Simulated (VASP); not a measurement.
Computed with PBE GGA, VASP's PBE PAW potentials (set 64) (plane waves; VASP).

VASP ran on this input.

KPOINTS:
```
Automatic mesh
0
Gamma
7 7 4
0 0 0
```

### INCAR
```
SYSTEM = SnS2
PREC = Accurate
ENCUT = 300
EDIFF = 1E-6
NELM = 100
ALGO = Normal
LREAL = .FALSE.
LASPH = .TRUE.
ISMEAR = 0
SIGMA = 0.01
GGA = PE
LMAXMIX = 4
LWAVE = .FALSE.
LCHARG = .FALSE.
ISIF = 2
```

File POSCAR:
```
SnS2
1
    3.6371990000     0.0000000000     0.0000000000
   -1.8186000000     3.1499070000     0.0000000000
    0.0000000000     0.0000000000     6.1659190000
Sn S
1 2
Direct
  0.0000000000   0.0000000000   0.0000000000
  0.3333330000   0.6666670000   0.2346500000
  0.6666670000   0.3333330000   0.7653500000
```

POTCAR, in this order: Sn_d S (PBE.64 set). Program: vasp_std.

What VASP printed:

File OSZICAR:
```
       N       E                     dE             d eps       ncg     rms          rms(c)
DAV:   1     0.162832283552E+03    0.16283E+03   -0.96370E+03   952   0.123E+03
DAV:   2     0.124307597431E+01   -0.16159E+03   -0.15789E+03  1137   0.312E+02
DAV:   3    -0.133042538949E+02   -0.14547E+02   -0.14494E+02  1173   0.102E+02
DAV:   4    -0.136601100453E+02   -0.35586E+00   -0.35558E+00  1289   0.176E+01
DAV:   5    -0.136693167802E+02   -0.92067E-02   -0.92064E-02  1392   0.244E+00    0.899E+00
DAV:   6    -0.131773223478E+02    0.49199E+00   -0.11658E+00  1436   0.122E+01    0.650E+00
DAV:   7    -0.131466843702E+02    0.30638E-01   -0.33390E-01  1270   0.405E+00    0.195E+00
DAV:   8    -0.131450776496E+02    0.16067E-02   -0.32680E-02  1302   0.200E+00    0.669E-01
DAV:   9    -0.131454920967E+02   -0.41445E-03   -0.24944E-03  1211   0.387E-01    0.149E-01
DAV:  10    -0.131454856037E+02    0.64930E-05   -0.33399E-04  1352   0.176E-01    0.843E-02
DAV:  11    -0.131455392717E+02   -0.53668E-04   -0.78215E-05  1130   0.581E-02    0.152E-02
DAV:  12    -0.131455421511E+02   -0.28794E-05   -0.32872E-06  1294   0.138E-02    0.148E-02
DAV:  13    -0.131455443990E+02   -0.22478E-05   -0.43854E-06  1078   0.165E-02    0.295E-03
DAV:  14    -0.131455443987E+02    0.27148E-09   -0.15833E-07   757   0.316E-03
   1 F= -.13145544E+02 E0= -.13145544E+02  d E =-.635860E-40
```

File OUTCAR:
```
------------------------ aborting loop because EDIFF is reached ----------------------------------------
  FORCE on cell =-STRESS in cart. coord.  units (eV):
  Direction    XX          YY          ZZ          XY          YZ          ZX
  --------------------------------------------------------------------------------------
  Total        1.9019519      1.9019522      1.8414485     -0.0000003      0.0000000     -0.0000000
  in kB       43.1367582     43.1367655     41.7645251     -0.0000068      0.0000000     -0.0000000
  external PRESSURE =      42.6793496 kB  Pullay stress =       0.0000000 kB
  volume of cell :       70.64
      direct lattice vectors                 reciprocal lattice vectors
     3.637199000  0.000000000  0.000000000     0.274936840  0.158734889  0.000000000
    -1.818600000  3.149907000  0.000000000     0.000000000  0.317469690  0.000000000
     0.000000000  0.000000000  6.165919000     0.000000000  0.000000000  0.162181826
  FREE ENERGIE OF THE ION-ELECTRON SYSTEM (eV)
  ---------------------------------------------------
  free  energy   TOTEN  =       -13.1455443987 eV

  energy  without entropy=      -13.1455443987  energy(sigma->0) =      -13.14554440
```
(Selected blocks of OUTCAR.)

At this cut-off the stress carries a Pulay error, which pulls relaxed volumes low.

The structure comes from a computed database's SnS2 entry; how it stands against other phases isn't given here. The cell was not relaxed at this level.
